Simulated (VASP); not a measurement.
Computed with PBEsol GGA, VASP's PBE PAW potentials (set 64) (plane waves; VASP 6.6.1).

VASP ran on this input.

KPOINTS:
```
Automatic
0
gamma
15 15 4
0 0 0
```

INCAR:
```
SYSTEM = GaSe
PREC = Accurate
ENCUT = 400
EDIFF = 1E-7
NELM = 100
ALGO = Normal
LREAL = .FALSE.
LASPH = .TRUE.
ISMEAR = 0
SIGMA = 0.01
GGA = PS
LMAXMIX = 4
LWAVE = .FALSE.
LCHARG = .FALSE.
LOPTICS = .TRUE.
NBANDS = 135
NEDOS = 1001
CSHIFT = 0.1
```

### POSCAR
```
GaSe
1
    3.7494099240     0.0000000000     0.0000000000
   -1.8747049619     3.2470837943     0.0000000000
    0.0000000000     0.0000000000    16.1567486994
Ga Se
4 4
Direct
  0.3333330000   0.6666670000   0.1747698740
  0.6666670000   0.3333330000   0.8252301260
  0.6666670000   0.3333330000   0.6747698740
  0.3333330000   0.6666670000   0.3252301260
  0.3333330000   0.6666670000   0.6023288430
  0.6666670000   0.3333330000   0.3976711570
  0.6666670000   0.3333330000   0.1023288430
  0.3333330000   0.6666670000   0.8976711570
```

POTCAR, in this order: Ga_d Se (PBE.64 set). Program: vasp_std.

Output of the run:

OUTCAR:
```
 ion  position               nearest neighbor table
   1  0.333  0.667  0.175-   4 2.43   7 2.46   7 2.46   7 2.46
   2  0.667  0.333  0.825-   3 2.43   8 2.46   8 2.46   8 2.46
   3  0.667  0.333  0.675-   2 2.43   5 2.46   5 2.46   5 2.46
   4  0.333  0.667  0.325-   1 2.43   6 2.46   6 2.46   6 2.46
   5  0.333  0.667  0.602-   3 2.46   3 2.46   3 2.46
   6  0.667  0.333  0.398-   4 2.46   4 2.46   4 2.46
   7  0.667  0.333  0.102-   1 2.46   1 2.46   1 2.46
   8  0.333  0.667  0.898-   2 2.46   2 2.46   2 2.46
  LATTYP: Found a hexagonal cell.
 ALAT       =     3.7494099240
 C/A-ratio  =     4.3091443792
 Subroutine PRICEL returns:
 Original cell was already a primitive cell.
 Subroutine GETGRP returns: Found 24 space group operations
The static configuration has the point symmetry D_3d.
 The point group associated with its full space group is D_6h.
The dynamic configuration has the point symmetry D_3d.
 Subroutine INISYM returns: Found 24 space group operations
 Subroutine IBZKPT returns following result:
 Found     81 irreducible k-points:

 Following reciprocal coordinates:
            Coordinates               Weight
  0.000000  0.000000  0.000000      1.000000
  0.066667 -0.000000  0.000000      6.000000
  0.133333  0.000000  0.000000      6.000000
  0.200000 -0.000000  0.000000      6.000000
  0.266667  0.000000  0.000000      6.000000
  0.333333  0.000000  0.000000      6.000000
  0.400000  0.000000  0.000000      6.000000
  0.466667 -0.000000  0.000000      6.000000
  0.066667  0.066667  0.000000      6.000000
  0.133333  0.066667  0.000000     12.000000
  0.200000  0.066667  0.000000     12.000000
  0.266667  0.066667  0.000000     12.000000
  0.333333  0.066667  0.000000     12.000000
  0.400000  0.066667  0.000000     12.000000
  0.466667  0.066667  0.000000      6.000000
  0.133333  0.133333  0.000000      6.000000
...
```

OSZICAR:
```
       N       E                     dE             d eps       ncg     rms          rms(c)
DAV:   1     0.656186719463E+03    0.65619E+03   -0.18322E+04 28363   0.673E+02
DAV:   2     0.878781038778E+02   -0.56831E+03   -0.47334E+03 21870   0.242E+02
DAV:   3    -0.279286114509E+02   -0.11581E+03   -0.11140E+03 27357   0.753E+01
DAV:   4    -0.337604357998E+02   -0.58318E+01   -0.57974E+01 25316   0.176E+01
DAV:   5    -0.338525949096E+02   -0.92159E-01   -0.92129E-01 30444   0.225E+00    0.747E+00
DAV:   6    -0.333600207908E+02    0.49257E+00   -0.14643E-01 36453   0.492E+00    0.456E+00
DAV:   7    -0.332437486112E+02    0.11627E+00   -0.19058E-01 27142   0.138E+00    0.611E-01
DAV:   8    -0.332449250304E+02   -0.11764E-02   -0.39081E-02 26580   0.674E-01    0.391E-01
DAV:   9    -0.332456632199E+02   -0.73819E-03   -0.37626E-03 25742   0.158E-01    0.155E-01
DAV:  10    -0.332456118279E+02    0.51392E-04   -0.35716E-04 26740   0.610E-02    0.526E-02
DAV:  11    -0.332457056205E+02   -0.93793E-04   -0.79811E-05 24790   0.214E-02    0.249E-02
DAV:  12    -0.332457107954E+02   -0.51749E-05   -0.89414E-06 27060   0.106E-02    0.131E-02
DAV:  13    -0.332457124194E+02   -0.16240E-05   -0.24488E-06 25774   0.317E-03    0.159E-03
DAV:  14    -0.332457126606E+02   -0.24116E-06   -0.18113E-07 24820   0.106E-03    0.677E-04
DAV:  15    -0.332457127146E+02   -0.53997E-07   -0.68582E-08 22894   0.686E-04
   1 F= -.33245713E+02 E0= -.33245713E+02  d E =-.526641E-37
 imaginary and real dielectric function
```

**OUTCAR**
```
------------------------ aborting loop because EDIFF is reached ----------------------------------------
  FORCE on cell =-STRESS in cart. coord.  units (eV):
  Direction    XX          YY          ZZ          XY          YZ          ZX
  --------------------------------------------------------------------------------------
  Total       -0.1655180     -0.1655180      0.0635906     -0.0000000     -0.0000000      0.0000000
  in kB       -1.3481728     -1.3481724      0.5179564     -0.0000000     -0.0000000      0.0000000
  external PRESSURE =      -0.7261296 kB  Pullay stress =       0.0000000 kB
  volume of cell :      196.70
      direct lattice vectors                 reciprocal lattice vectors
     3.749409924  0.000000000  0.000000000     0.266708634  0.153984323  0.000000000
    -1.874704962  3.247083794  0.000000000     0.000000000  0.307968646  0.000000000
     0.000000000  0.000000000 16.156748699     0.000000000  0.000000000  0.061893641
  FREE ENERGIE OF THE ION-ELECTRON SYSTEM (eV)
  ---------------------------------------------------
  free  energy   TOTEN  =       -33.2457127146 eV

  energy  without entropy=      -33.2457127146  energy(sigma->0) =      -33.24571271

 plasma frequency squared (from intraband transitions) (eV^2)
  --------------------------------------------------------------------------------------
       0.000       0.000      -0.000
       0.000       0.000       0.000
       0.000       0.000       0.000

 plasma frequency squared (from interband transitions, int dw w eps(2)(w)) (eV^2)
  --------------------------------------------------------------------------------------
     284.371       0.000       0.000      -0.000       0.000       0.000
       0.000       0.000     284.371       0.000      -0.000      -0.000
       0.000      -0.000      -0.000       0.000     283.587       0.000
```
(Selected blocks of OUTCAR.)

Without a dispersion term in the relaxation, distances and binding between the weakly bound layers, chains or molecules are unreliable, and so is what depends on them.

The structure comes from a computed database's GaSe entry (P6_3/mmc), a phase known from measurement. It was relaxed first.
